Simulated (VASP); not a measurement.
# RPA total energies of MgO, part 4 of 6

Wanted: where the RPA puts the energy minimum of MgO. The scan starts from a database cell, scaled to the smallest volume of the series. The cell is of the rock-salt type, one of the forms listed for this formula. The start is a computed cell from the Materials Project.

VASP 6.6.1, plane waves and PAW; the level of theory is named at each step.

So far. Step 14 (Orbitals for comparison: HSE06, volume ratio 0.96): The run ends at a pressure of 2.29 GPa. Step 15 (Comparison: HSE06, volume ratio 0.96): Its energy is -7.1251 eV an atom, on a zero of its own.

### 16. Orbitals, volume ratio 0.99

This step: LDA; plane waves and PAW (Mg_GW, O_GW) (VASP 6.6.1).

The same chain follows at a volume ratio of 0.99.

File INCAR:

```
SYSTEM = MgO
PREC = Accurate
ENCUT = 560
EDIFF = 1E-08
NELM = 100
ISMEAR = 0
SIGMA = 0.05
LREAL = .FALSE.
ALGO = Normal
GGA = CA
NBANDS = 10
LORBIT = 11
LWAVE = .TRUE.
LCHARG = .FALSE.
KPAR = 4
```

File POSCAR:

```
MgO
1.0
    0.0000000000      2.0899879577      2.0899879577
    2.0899879577      0.0000000000      2.0899879577
    2.0899879577      2.0899879577      0.0000000000
Mg O
1 1
Direct
    0.0000000000      0.0000000000      0.0000000000
    0.5000000000      0.5000000000      0.5000000000
```

File KPOINTS:

```
Automatic mesh
0
Gamma
7 7 7
0 0 0
```

Potentials, in the order of the species: Mg_GW and O_GW (LDA family, release 64).

Launch:

```console
> mpirun -np 4 vasp_std
```

The program printed:

```text
[... set-up lines as in an earlier step ...]
 entering main loop
       N       E                     dE             d eps       ncg     rms          rms(c)
DAV:   1     0.406219442617E+02    0.40622E+02   -0.53141E+03   432   0.806E+02
DAV:   2    -0.128567235351E+02   -0.53479E+02   -0.48556E+02   446   0.242E+02
DAV:   3    -0.148729290445E+02   -0.20162E+01   -0.20138E+01   526   0.456E+01
DAV:   4    -0.148903567660E+02   -0.17428E-01   -0.17425E-01   510   0.397E+00
[...]
DAV:  11    -0.133172534809E+02    0.57972E-06   -0.33845E-06   616   0.182E-02    0.158E-03
DAV:  12    -0.133172534701E+02    0.10810E-07   -0.39612E-08   454   0.345E-03    0.215E-04
DAV:  13    -0.133172534697E+02    0.41069E-09   -0.44471E-09   290   0.453E-04
   1 F= -.13317253E+02 E0= -.13317253E+02  d E =-.304661E-18
 writing wavefunctions
```

It took 2.2 s on 4 MPI ranks of Intel Xeon Platinum 8375C at 2.90GHz (Ice Lake), shared host; peak memory 0.47 GiB; 5.8 s of CPU time.

From OUTCAR (step 16):

```text
  Total       -0.3614851     -0.3614851     -0.3614851     -0.0000000     -0.0000000     -0.0000000
  in kB      -31.7204676    -31.7204676    -31.7204676     -0.0000000     -0.0000000     -0.0000000
  external PRESSURE =     -31.7204676 kB  Pullay stress =       0.0000000 kB

 POSITION                                       TOTAL-FORCE (eV/Angst)
 -----------------------------------------------------------------------------------
      0.00000      0.00000      0.00000         0.000000      0.000000      0.000000
      2.08999      2.08999      2.08999        -0.000000     -0.000000     -0.000000
 -----------------------------------------------------------------------------------
    total drift:                               -0.000000     -0.000000      0.000000

  FREE ENERGIE OF THE ION-ELECTRON SYSTEM (eV)
  ---------------------------------------------------
  free  energy   TOTEN  =       -13.3172534697 eV

  energy  without entropy=      -13.3172534697  energy(sigma->0) =      -13.31725347

[... 1 part as in an earlier step ...]

[... 2 further parts left out ...]
[key lines of the parts left out:]
E-fermi :   3.3426
```

The run ends at a pressure of -3.17 GPa.

### 17. Exact exchange, volume ratio 0.99

This step: Hartree-Fock energy on LDA orbitals; plane waves and PAW (Mg_GW, O_GW) (VASP 6.6.1).

Exact exchange at this point.

File INCAR:

```
SYSTEM = MgO
PREC = Accurate
ENCUT = 560
ISMEAR = 0
SIGMA = 0.05
LREAL = .FALSE.
GGA = CA
NBANDS = 10
ALGO = Eigenval
NELM = 1
LHFCALC = .TRUE.
AEXX = 1
ALDAC = 0
AGGAC = 0
PRECFOCK = Normal
LWAVE = .FALSE.
LCHARG = .FALSE.
```

POSCAR is that of step 16.

KPOINTS is that of step 16.

The WAVECAR or CHGCAR of an earlier step is read.

Launch:

```console
> mpirun -np 4 vasp_std
```

The program printed:

```text
[... set-up lines as in an earlier step ...]
 entering main loop
       N       E                     dE             d eps       ncg     rms          rms(c)
EIG:   1    -0.210742999774E+02   -0.21074E+02    0.00000E+00     0   0.000E+00
   1 F= -.21074300E+02 E0= -.21074300E+02  d E =-.130522E-23
```

Elapsed: 35 s, on 4 MPI ranks; peak memory 0.45 GiB.

OUTCAR, selected parts (step 17):

```text
 POSITION                                       TOTAL-FORCE (eV/Angst)
 -----------------------------------------------------------------------------------
      0.00000      0.00000      0.00000        -0.000000     -0.000000     -0.000000
      2.08999      2.08999      2.08999         0.000000      0.000000      0.000000
 -----------------------------------------------------------------------------------
    total drift:                               -0.000000      0.000000      0.000000

  FREE ENERGIE OF THE ION-ELECTRON SYSTEM (eV)
  ---------------------------------------------------
  free  energy   TOTEN  =       -21.0742999774 eV

  energy  without entropy=      -21.0742999774  energy(sigma->0) =      -21.07429998

[... 2 parts as in an earlier step ...]

[... 1 further part left out ...]
[key lines of the parts left out:]
E-fermi :   3.3913
```

The Hartree-Fock energy on these orbitals is -10.5371 eV an atom.

### 18. Empty bands, volume ratio 0.99

This step: LDA; plane waves and PAW (Mg_GW, O_GW) (VASP 6.6.1).

The empty bands are made again, for the run that follows.

File INCAR:

```
SYSTEM = MgO
PREC = Accurate
ENCUT = 560
ISMEAR = 0
SIGMA = 0.05
LREAL = .FALSE.
GGA = CA
NBANDS = 560
ALGO = Exact
NELM = 1
LWAVE = .TRUE.
LCHARG = .FALSE.
LOPTICS = .TRUE.
NEDOS = 1000
CSHIFT = 0.1
```

POSCAR is that of step 17.

KPOINTS is that of step 17.

Launch:

```console
> mpirun -np 4 vasp_std
```

The program printed:

```text
[banner, memory and clock lines left out]
running    4 mpi-ranks, on    1 nodes
[...]
LDA part: xc-table for (Slater(with rela. corr.)+CA(PZ))
 , standard interpolation
 found WAVECAR, reading the header
  number of bands has changed, file:    10 present:   560
  trying to continue reading WAVECAR, but it might fail
 POSCAR, INCAR and KPOINTS ok, starting setup
[...]
reading WAVECAR
 random initialization beyond band           10
 the WAVECAR file was read successfully
 initial charge from wavefunction
 entering main loop
       N       E                     dE             d eps       ncg     rms          rms(c)
DIA:   1    -0.133172534701E+02   -0.13317E+02    0.00000E+00     0   0.000E+00
   1 F= -.13317253E+02 E0= -.13317253E+02  d E =-.298569E-12
 writing wavefunctions
 optical routines
 imaginary and real dielectric function
 recalculating local potential from charge density
 direction            1
 direction            2
 direction            3
```

Elapsed: 5.2 s, on 4 MPI ranks; peak memory 0.6 GiB.

Parts of OUTCAR (step 18):

```text
  Total       -0.3611495     -0.3611495     -0.3611495      0.0000000      0.0000000      0.0000000
  in kB      -31.6910187    -31.6910187    -31.6910187      0.0000000      0.0000000      0.0000000
  external PRESSURE =     -31.6910187 kB  Pullay stress =       0.0000000 kB

 POSITION                                       TOTAL-FORCE (eV/Angst)
 -----------------------------------------------------------------------------------
      0.00000      0.00000      0.00000        -0.000000     -0.000000      0.000000
      2.08999      2.08999      2.08999         0.000000      0.000000      0.000000
 -----------------------------------------------------------------------------------
    total drift:                               -0.000000     -0.000000      0.000000

  FREE ENERGIE OF THE ION-ELECTRON SYSTEM (eV)
  ---------------------------------------------------
  free  energy   TOTEN  =       -13.3172534701 eV

  energy  without entropy=      -13.3172534701  energy(sigma->0) =      -13.31725347

[... 1 part as in an earlier step ...]

[... 2 further parts left out ...]
[key lines of the parts left out:]
E-fermi :   3.2762
```

WAVECAR now holds 560 bands for 8 electrons.

### 19. RPA correlation, volume ratio 0.99

This step: RPA correlation on LDA orbitals; plane waves and PAW (Mg_GW, O_GW) (VASP 6.6.1).

RPA correlation at this point.

File INCAR:

```
SYSTEM = MgO
PREC = Accurate
ENCUT = 560
ISMEAR = 0
SIGMA = 0.05
LREAL = .FALSE.
GGA = CA
NBANDS = 560
ALGO = ACFDT
ENCUTGW = 200
NOMEGA = 12
PRECFOCK = Fast
LWAVE = .FALSE.
LCHARG = .FALSE.
```

POSCAR is that of step 18.

KPOINTS is that of step 18.

Launch:

```console
> mpirun -np 4 vasp_std
```

The program printed:

```text
[banner, memory and clock lines left out]
running    4 mpi-ranks, on    1 nodes
[...]
LDA part: xc-table for (Slater(with rela. corr.)+CA(PZ))
 , standard interpolation
 found WAVECAR, reading the header
 POSCAR, INCAR and KPOINTS ok, starting setup
[...]
reading WAVECAR
 the WAVECAR file was read successfully
 initial charge from wavefunction
 available memory per node:    179.61 GB, setting MAXMEM to    183922

 The Fermi energy was updated, please check that it is located mid-gap
 values below the HOMO (VB) or above the LUMO (CB) will cause erroneous energies
 E-fermi :   5.4929

 the WAVEDER file was read successfully
 set NWRITE>2 for more details about minimax calculation
 number of imaginary grid points requested:      12
 number of distinct grids requested:  1
 quadrature errors minimized for energies in [ 0.489E+01, 0.566E+03 ]
 bosonic grid (T=0, re) determined with error: 0.2706E-08
 bosonic grid (re): 0.2706E-08
       1.0592       3.3985       6.4619      10.9538      17.9778
[...]
NQ=  14   -0.2857    0.2857    0.0000,
|.........|.........|.........|.........
 performed     128142000 updates of chi_q(r,r)
 total number of BLAS operations      14433.12 Gflops
NQ=  15    0.4286    0.4286    0.0000,
|.........|.........|.........|.........
 performed     137295000 updates of chi_q(r,r)
 total number of BLAS operations      15418.53 Gflops
NQ=  16   -0.4286    0.4286    0.0000,
|.........|.........|.........|.........
 performed     146448000 updates of chi_q(r,r)
 total number of BLAS operations      16370.25 Gflops
NQ=  17    0.4286    0.2857    0.1429,
|.........|.........|.........|.........
 performed     155601000 updates of chi_q(r,r)
 total number of BLAS operations      17389.93 Gflops
NQ=  18   -0.4286    0.2857    0.1429,
|.........|.........|.........|.........
 performed     164754000 updates of chi_q(r,r)
 total number of BLAS operations      18358.42 Gflops
NQ=  19   -0.4286    0.4286    0.1429,
|.........|.........|.........|.........
 performed     173907000 updates of chi_q(r,r)
 total number of BLAS operations      19260.71 Gflops
NQ=  20   -0.2857    0.4286    0.1429,
|.........|.........|.........|.........
 performed     183060000 updates of chi_q(r,r)
 total number of BLAS operations      20146.82 Gflops
 entering main loop
```

Run time: 4.5 min. Hardware: 4 MPI ranks; peak memory 2.5 GiB; 18 min of CPU time.

Parts of OUTCAR (step 19):

```text
      cutoff energy     smooth cutoff   RPA   correlation   Hartree contr. to MP2
---------------------------------------------------------------------------------
            200.000           160.000      -10.4238610467      -16.7092594204
            190.476           152.381      -10.2819905491      -16.5161792175
            181.406           145.125      -10.1334338463      -16.3101940043
            172.768           138.214       -9.9785873693      -16.0915319736
            164.541           131.632       -9.8171436394      -15.8594811058
            156.705           125.364       -9.6502952433      -15.6156700201
            149.243           119.394       -9.4770266290      -15.3584347924
            142.136           113.709       -9.2993093598      -15.0906421155
  linear regression

[... 2 parts as in an earlier step ...]

[... 2 further parts left out ...]
[key lines of the parts left out:]
E-fermi :   5.4929
```

Extrapolated by the program to an infinite response cutoff, the correlation energy is -6.0435 eV an atom, -19 meV against the point before. With exact exchange the total is -16.5806 eV an atom.

### 20. Comparison: r2SCAN, volume ratio 0.99

This step: r2SCAN; plane waves and PAW (Mg_GW, O_GW) (VASP 6.6.1).

The comparison at this point.

File INCAR:

```
SYSTEM = MgO
PREC = Accurate
ENCUT = 560
EDIFF = 1E-06
NELM = 100
ISMEAR = 0
SIGMA = 0.05
LREAL = .FALSE.
ALGO = Normal
METAGGA = R2SCAN
LASPH = .TRUE.
NBANDS = 10
LWAVE = .FALSE.
LCHARG = .FALSE.
KPAR = 4
```

POSCAR is that of step 19.

KPOINTS is that of step 19.

Launch:

```console
> mpirun -np 4 vasp_std
```

The program printed:

```text
[... set-up lines as in an earlier step ...]
 entering main loop
       N       E                     dE             d eps       ncg     rms          rms(c)
DAV:   1    -0.188390711514E+01   -0.18839E+01   -0.55074E+03   440   0.828E+02
DAV:   2    -0.558357703372E+02   -0.53952E+02   -0.49743E+02   452   0.252E+02
DAV:   3    -0.579294506246E+02   -0.20937E+01   -0.20904E+01   526   0.455E+01
DAV:   4    -0.579513053714E+02   -0.21855E-01   -0.21851E-01   484   0.450E+00
[...]
DAV:  11    -0.541119624594E+02   -0.61319E-05   -0.48956E-05   640   0.649E-02    0.761E-03
DAV:  12    -0.541119635331E+02   -0.10737E-05   -0.38199E-06   268   0.237E-02    0.191E-03
DAV:  13    -0.541119636807E+02   -0.14756E-06   -0.49706E-07   286   0.642E-03
   1 F= -.54111964E+02 E0= -.54111964E+02  d E =-.587660E-14
```

Elapsed: 7 s, on 4 MPI ranks; peak memory 0.52 GiB; 25 s of CPU time.

OUTCAR, selected parts (step 20):

```text
  Total        0.0859704      0.0859704      0.0859704      0.0000000      0.0000000     -0.0000000
  in kB        7.5439362      7.5439362      7.5439362      0.0000000      0.0000000     -0.0000000
  external PRESSURE =       7.5439362 kB  Pullay stress =       0.0000000 kB

 POSITION                                       TOTAL-FORCE (eV/Angst)
 -----------------------------------------------------------------------------------
      0.00000      0.00000      0.00000         0.000000      0.000000      0.000000
      2.08999      2.08999      2.08999         0.000000      0.000000      0.000000
 -----------------------------------------------------------------------------------
    total drift:                               -0.000000     -0.000000      0.000000

  FREE ENERGIE OF THE ION-ELECTRON SYSTEM (eV)
  ---------------------------------------------------
  free  energy   TOTEN  =       -54.1119636807 eV

  energy  without entropy=      -54.1119636807  energy(sigma->0) =      -54.11196368

[... 2 parts as in an earlier step ...]

[... 1 further part left out ...]
[key lines of the parts left out:]
E-fermi :   3.2404
```

Its energy is -27.0560 eV an atom, on a zero of its own.

### 21. Orbitals for comparison: HSE06, volume ratio 0.99

This step: LDA; plane waves and PAW (Mg_GW, O_GW) (VASP 6.6.1).

Starting orbitals, as before.

File INCAR:

```
SYSTEM = MgO
PREC = Accurate
ENCUT = 560
EDIFF = 1E-05
NELM = 100
ISMEAR = 0
SIGMA = 0.05
LREAL = .FALSE.
ALGO = Normal
GGA = CA
NBANDS = 10
LORBIT = 11
LWAVE = .TRUE.
LCHARG = .FALSE.
KPAR = 4
```

POSCAR is that of step 20.

KPOINTS is that of step 20.

Launch:

```console
> mpirun -np 4 vasp_std
```

The program printed:

```text
[... set-up lines as in an earlier step ...]
 entering main loop
       N       E                     dE             d eps       ncg     rms          rms(c)
[... 10 cycles as in an earlier step ...]
DAV:  11    -0.133172534492E+02    0.61145E-06   -0.30668E-06   266   0.182E-02
   1 F= -.13317253E+02 E0= -.13317253E+02  d E =-.292821E-18
 writing wavefunctions
```

Elapsed: 2 s, on 4 MPI ranks; peak memory 0.46 GiB.

OUTCAR, selected parts (step 21):

```text
  Total       -0.3615273     -0.3615273     -0.3615273      0.0000000     -0.0000000     -0.0000000
  in kB      -31.7241747    -31.7241747    -31.7241747      0.0000000     -0.0000000     -0.0000000
  external PRESSURE =     -31.7241747 kB  Pullay stress =       0.0000000 kB

 POSITION                                       TOTAL-FORCE (eV/Angst)
 -----------------------------------------------------------------------------------
      0.00000      0.00000      0.00000        -0.000000     -0.000000      0.000000
      2.08999      2.08999      2.08999         0.000000      0.000000     -0.000000
 -----------------------------------------------------------------------------------
    total drift:                               -0.000000     -0.000000      0.000000

  FREE ENERGIE OF THE ION-ELECTRON SYSTEM (eV)
  ---------------------------------------------------
  free  energy   TOTEN  =       -13.3172534492 eV

  energy  without entropy=      -13.3172534492  energy(sigma->0) =      -13.31725345

[... 2 parts as in an earlier step ...]

[... 1 further part left out ...]
[key lines of the parts left out:]
E-fermi :   3.3427
```

The run ends at a pressure of -3.17 GPa.

### 22. Comparison: HSE06, volume ratio 0.99

This step: HSE06; plane waves and PAW (Mg_GW, O_GW) (VASP 6.6.1).

The comparison at this point.

File INCAR:

```
SYSTEM = MgO
PREC = Accurate
ENCUT = 560
EDIFF = 1E-06
NELM = 100
ISMEAR = 0
SIGMA = 0.05
LREAL = .FALSE.
ALGO = Normal
LHFCALC = .TRUE.
AEXX = 0.25
GGA = PE
HFSCREEN = 0.2
LASPH = .TRUE.
NBANDS = 10
PRECFOCK = Fast
LWAVE = .FALSE.
LCHARG = .FALSE.
KPAR = 4
```

POSCAR is that of step 21.

KPOINTS is that of step 21.

The run starts from files that an earlier step left in the folder.

Launch:

```console
> mpirun -np 4 vasp_std
```

The program printed:

```text
[... set-up lines as in an earlier step ...]
 entering main loop
       N       E                     dE             d eps       ncg     rms          rms(c)
DAV:   1    -0.142772016071E+02   -0.14277E+02   -0.93637E-01   422   0.126E+01    0.707E-01
DAV:   2    -0.142674330171E+02    0.97686E-02   -0.24459E-02   606   0.248E+00    0.351E-01
DAV:   3    -0.142655894692E+02    0.18435E-02   -0.11933E-02   608   0.965E-01    0.245E-01
DAV:   4    -0.142652401141E+02    0.34936E-03   -0.33682E-04   510   0.258E-01    0.149E-01
[...]
DAV:   8    -0.142649258059E+02    0.67981E-05   -0.34287E-06   458   0.237E-02    0.141E-02
DAV:   9    -0.142649236458E+02    0.21601E-05   -0.85502E-07   216   0.176E-02    0.822E-03
DAV:  10    -0.142649229820E+02    0.66384E-06   -0.36378E-07   216   0.112E-02
   1 F= -.14264923E+02 E0= -.14264923E+02  d E =-.139536E-18
```

Elapsed: 83 s, on 4 MPI ranks; peak memory 0.91 GiB.

From OUTCAR (step 22):

```text
 POSITION                                       TOTAL-FORCE (eV/Angst)
 -----------------------------------------------------------------------------------
      0.00000      0.00000      0.00000        -0.000000     -0.000000     -0.000000
      2.08999      2.08999      2.08999         0.000000      0.000000      0.000000
 -----------------------------------------------------------------------------------
    total drift:                               -0.000107      0.000397      0.000175

  FREE ENERGIE OF THE ION-ELECTRON SYSTEM (eV)
  ---------------------------------------------------
  free  energy   TOTEN  =       -14.2649229820 eV

  energy  without entropy=      -14.2649229820  energy(sigma->0) =      -14.26492298

[... 2 parts as in an earlier step ...]

[... 1 further part left out ...]
[key lines of the parts left out:]
E-fermi :   2.4358
```

Its energy is -7.1325 eV an atom, on a zero of its own.

(Part 4 of 6 ends here.)

[Lines on the potential files, build, host, timing and source positions are cut from VASP's logs without a mark.]

[Logs are printed without paths, hosts, clocks, repeated set-up lines and the standing remarks that a program may print on its own settings, such as how far it seeks lower states.]

[Hosts, paths, dates, database ids (printed as entryN), source tags and the programs' standing remarks are cut or masked in the printed files.]

[Pressures printed for these runs are not shown converged in the cutoff: they can be off by several GPa and have the wrong sign.]
